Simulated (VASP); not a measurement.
OSZICAR of a VASP run on Nb (bcc):

OSZICAR:
```
       N       E                     dE             d eps       ncg     rms          rms(c)
DAV:   1     0.115651512887E+03    0.11565E+03   -0.74631E+03  2908   0.128E+03
DAV:   2    -0.581630808005E+01   -0.12147E+03   -0.11847E+03  3150   0.447E+02
DAV:   3    -0.109852038486E+02   -0.51689E+01   -0.48629E+01  4372   0.771E+01
DAV:   4    -0.112342094282E+02   -0.24901E+00   -0.24659E+00  3986   0.153E+01
DAV:   5    -0.112441338604E+02   -0.99244E-02   -0.99152E-02  4414   0.253E+00    0.890E+00
DAV:   6    -0.109016755388E+02    0.34246E+00   -0.66709E-01  4496   0.112E+01    0.331E+00
DAV:   7    -0.108609038367E+02    0.40772E-01   -0.22557E-01  4506   0.642E+00    0.965E-01
DAV:   8    -0.108665680293E+02   -0.56642E-02   -0.14523E-02  3388   0.185E+00    0.378E-02
DAV:   9    -0.108666378179E+02   -0.69789E-04   -0.11404E-03  4846   0.329E-01    0.515E-02
DAV:  10    -0.108666570734E+02   -0.19256E-04   -0.25473E-05  3652   0.728E-02    0.233E-02
DAV:  11    -0.108666502294E+02    0.68440E-05   -0.88164E-06  3310   0.612E-02    0.332E-03
DAV:  12    -0.108666502847E+02   -0.55318E-07   -0.21044E-07  1738   0.612E-03
   1 F= -.88736489E+01 E0= -.88737656E+01  d E =-.887365E+01
```

Question: Which electronic solver shows in the log?

Answer: It is blocked Davidson (ALGO = Normal, or the opening steps of other solvers). The INCAR had ALGO = Normal.

Question: Can the final energy be trusted as converged?

Answer: Self-consistency was reached. It stopped with EDIFF = 1E-6, NELM = 100, NSW = 40 and EDIFFG = -0.02 after 1 ionic step (PBEsol GGA, plane waves, VASP's PBE PAW potentials (set 64)).

The crystal is Nb in the bcc structure. This run relaxes it under an external pressure of 20 GPa (PSTRESS = 200), so the F on the last line is an enthalpy: it includes the PV term, which the energies on the DAV lines leave out.
